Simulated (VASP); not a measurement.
All values below come from r2SCAN+rVV10, VASP's PBE PAW potentials (set 64) (plane waves; VASP).

Input for VASP

### POSCAR
```
P
1
    1.6523675130    -5.3304817002     0.0000000000
    1.6523675130     5.3304817002    -0.0000000000
    0.0000000000    -0.0000000000     4.4386604623
P
4
Direct
  0.0990867557   0.9009132443   0.9148514248
  0.4009132443   0.5990867557   0.4148514248
  0.5990867557   0.4009132443   0.5851485752
  0.9009132443   0.0990867557   0.0851485752
```

INCAR:
```
NSW = 60
ALGO = Normal
EDIFFG = -0.02
NELM = 100   ! most electronic steps
LASPH = T   ! aspherical one-centre terms
ENCUT = 520   ! plane-wave cut-off (eV)
ISIF = 3
IBRION = 2   ! conjugate gradients
LUSE_VDW = T
LWAVE = F
SIGMA = 0.1   ! width (eV)
SYSTEM = P
BPARAM = 11.95
EDIFF = 1E-6   ! SCF stop (eV)
LCHARG = F
METAGGA = R2SCAN
CPARAM = 0.0093
LREAL = F   ! projection in real space or not
LMIXTAU = T
PREC = Accurate
ISMEAR = 1   ! Methfessel-Paxton
```

File KPOINTS:
```
Automatic mesh
0
Gamma
9 9 6
0 0 0
```

POTCAR, in this order: P (PBE.64 set). Program: vasp_std.

Estimate the energy per atom (σ→0).

```json
{
 "energy per atom (σ→0)": "-8.897 eV/atom"
}
```

### OSZICAR
```
...
DAV:   1    -0.355885386781E+02   -0.15464E-03   -0.11455E-02  2812   0.615E-01    0.802E-02
DAV:   2    -0.355885490006E+02   -0.10323E-04   -0.58661E-04  3784   0.187E-01    0.259E-02
DAV:   3    -0.355885323858E+02    0.16615E-04   -0.45543E-05  3348   0.504E-02    0.151E-02
DAV:   4    -0.355885306648E+02    0.17209E-05   -0.27132E-05  3576   0.357E-02    0.841E-03
DAV:   5    -0.355885271417E+02    0.35231E-05   -0.68934E-06  2938   0.283E-02    0.194E-03
DAV:   6    -0.355885297675E+02   -0.26258E-05   -0.55271E-06  2890   0.260E-02    0.245E-03
DAV:   7    -0.355885304155E+02   -0.64804E-06   -0.68474E-07  1484   0.973E-03
   4 F= -.35588530E+02 E0= -.35588582E+02  d E =-.147303E-03
```

The compound is P in the black structure. This run relaxes it. Symmetry was kept, so distortions that lower it aren't found. The start is the result of an earlier pass.
